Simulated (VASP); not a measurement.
Input of a VASP 6.6.1 run:

The input INCAR:

```
SYSTEM = GaF
ALGO = Fast
EDIFF = 1E-7
EDIFFG = -0.01
ENCUT = 600
GGA = PE
IBRION = 2
ISIF = 3
ISMEAR = 0
LASPH = .True.
LCHARG = .False.
LREAL = .False.
LWAVE = .False.
NELM = 60
NSW = 100
PREC = Accurate
SIGMA = 0.02
```

KPOINTS

```
k-points
0
Gamma
  8 8 8
  0 0 0
```

Contents of POSCAR:

```
GaF
1.0
    0.0000000000      2.8533292094      2.8533292094
    2.8533292094      0.0000000000      2.8533292094
    2.8533292094      2.8533292094      0.0000000000
Ga F
1 1
Direct
    0.7500000000      0.7500000000      0.7500000000
    0.0000000000      0.0000000000      0.0000000000
```

Potentials or basis: VASP PAW PBE potentials, release 64 (Ga_d, F).

Run with:

```bash
$ cat potpaw_PBE.64/Ga_d/POTCAR potpaw_PBE.64/F/POTCAR > POTCAR
$ mpirun -np 1 vasp_std > vasp.out
```

(1) What does it give for the relaxed cell?

(2) What does it give for the relaxed volume?

(3) Predict the band gap on the k mesh.

Answers

(1) a = 4.017 Å, b = 4.017 Å, c = 4.017 Å, α = 60.00°, β = 60.00°, γ = 60.00°.

(2) 22.91 Å³/atom.

(3) 2.24 eV, indirect (least direct gap 2.25 eV).

The PBE cell relaxation behind this (2 atoms in its input) took 30 s (wall time) on one MPI rank of Intel Xeon 6975P-C (Granite Rapids). The host was shared, so the time is rough.
